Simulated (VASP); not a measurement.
Method: LDA (Ceperley-Alder, Perdew-Zunger), VASP's LDA PAW potentials (set 64) (plane waves; VASP 6.6.1).

A VASP calculation is set up with these files.

POSCAR:
```
GaN
1
    0.0000000000     2.2320113095     2.2320113095
    2.2320113095     0.0000000000     2.2320113095
    2.2320113095     2.2320113095     0.0000000000
Ga N
1 1
Direct
  0.0000000000   0.0000000000   0.0000000000
  0.2500000000   0.2500000000   0.2500000000
```

**INCAR**
```
! general
SYSTEM   = GaN
PREC     = Accurate
ENCUT    = 520   ! plane-wave cut-off (eV)
LREAL    = F   ! projection in real space or not
LASPH    = T   ! aspherical one-centre terms

! electronic loop
EDIFF    = 1E-8   ! SCF stop (eV)
NELM     = 100   ! most electronic steps
ALGO     = Normal
LMAXMIX  = 4   ! l cut-off of mixed one-centre charges

! smearing
ISMEAR   = 0   ! Gaussian
SIGMA    = 0.01   ! width (eV)

! output
LWAVE    = F
LCHARG   = F

! other
LEPSILON = T
```

**KPOINTS**
```
K-points
0
G
 10 10 10
0 0 0
```

POTCAR, in this order: Ga_d N (LDA.64 set). Program: vasp_std.

Output

**OUTCAR**
```


 HEAD OF MICROSCOPIC STATIC DIELECTRIC TENSOR (INDEPENDENT PARTICLE, excluding Hartree and local field effects)
 ------------------------------------------------------
           6.015664     0.000000     0.000000
           0.000000     6.015664     0.000000
          -0.000000     0.000000     6.015664
 ------------------------------------------------------

 MACROSCOPIC STATIC DIELECTRIC TENSOR (including local field effects in DFT)
 ------------------------------------------------------
           5.792165    -0.000000    -0.000000
           0.000000     5.792165     0.000000
          -0.000000     0.000000     5.792165
 ------------------------------------------------------

 PIEZOELECTRIC TENSOR (including local field effects)  for field in x, y, z        (e  Angst)
          XX          YY          ZZ          XY          YZ          ZX
  --------------------------------------------------------------------------------
  x     0.00000    -0.00000    -0.00000     0.00000    -1.40806     0.00000
  y     0.00000     0.00000     0.00000     0.00000     0.00000    -1.40806
  z    -0.00000    -0.00000     0.00000    -1.40806     0.00000     0.00000

 PIEZOELECTRIC TENSOR (including local field effects)  for field in x, y, z        (C/m^2)
          XX          YY          ZZ          XY          YZ          ZX
  --------------------------------------------------------------------------------
  x     0.00000    -0.00000    -0.00000     0.00000    -1.01440     0.00000
  y     0.00000     0.00000     0.00000     0.00000     0.00000    -1.01440
  z    -0.00000    -0.00000     0.00000    -1.01440     0.00000     0.00000

 BORN EFFECTIVE CHARGES (including local field effects) (in |e|, cummulative output)
 ---------------------------------------------------------------------------------
 ion    1
    1     2.62866     0.00000    -0.00000
    2     0.00000     2.62866     0.00000
    3     0.00000     0.00000     2.62866
 ion    2
    1    -2.62866    -0.00000     0.00000
    2     0.00000    -2.62866    -0.00000
    3     0.00000    -0.00000    -2.62866
```
(Selected blocks of OUTCAR.)

### OUTCAR
```
 val. band max:        5.3529788478   @ k =   0.0000   0.0000   0.0000

 cond. band min:       7.2873740345   @ k =   0.0000   0.0000   0.0000


 Fermi energy:         5.4731373466

 k-point     1 :       0.0000    0.0000    0.0000
  band No.  band energies     occupation
      1     -10.7027      2.00000
      2      -8.2303      2.00000
      3      -8.2303      2.00000
      4      -8.2303      2.00000
      5      -7.8824      2.00000
      6      -7.8824      2.00000
      7       5.3530      2.00000
      8       5.3530      2.00000
      9       5.3530      2.00000
     10       7.2874      0.00000
     11      15.6425      0.00000
     12      15.6425      0.00000
     13      15.6425      0.00000

 k-point     2 :       0.1000    0.0000    0.0000
  band No.  band energies     occupation
      1     -10.5843      2.00000
      2      -8.2155      2.00000
      3      -8.2155      2.00000
      4      -8.1919      2.00000
      5      -7.8839      2.00000
      6      -7.8839      2.00000
      7       4.2726      2.00000
      8       5.2407      2.00000
      9       5.2407      2.00000
     10       8.1026      0.00000
     11      15.1445      0.00000
     12      15.8127      0.00000
     13      15.8127      0.00000

 k-point     3 :       0.2000    0.0000    0.0000
  band No.  band energies     occupation
      1     -10.2869      2.00000
      2      -8.1813      2.00000
      3      -8.1813      2.00000
      4      -8.0245      2.00000
      5      -7.8827      2.00000
      6      -7.8827      2.00000
      7       2.4187      2.00000
      8       4.9651      2.00000
      9       4.9651      2.00000
     10       9.1591      0.00000
     11      14.3710      0.00000
     12      16.0865      0.00000
     13      16.0865      0.00000

 k-point     4 :       0.3000    0.0000    0.0000
  band No.  band energies     occupation
      1      -9.9760      2.00000
      2      -8.1510      2.00000
      3      -8.1510      2.00000
...
```

The dielectric response may not be converged in the k-mesh; for small gaps it tends to come out too large.

The compound is GaN in the zinc blende structure, a metastable form; wurtzite is the usual one. It was relaxed first.
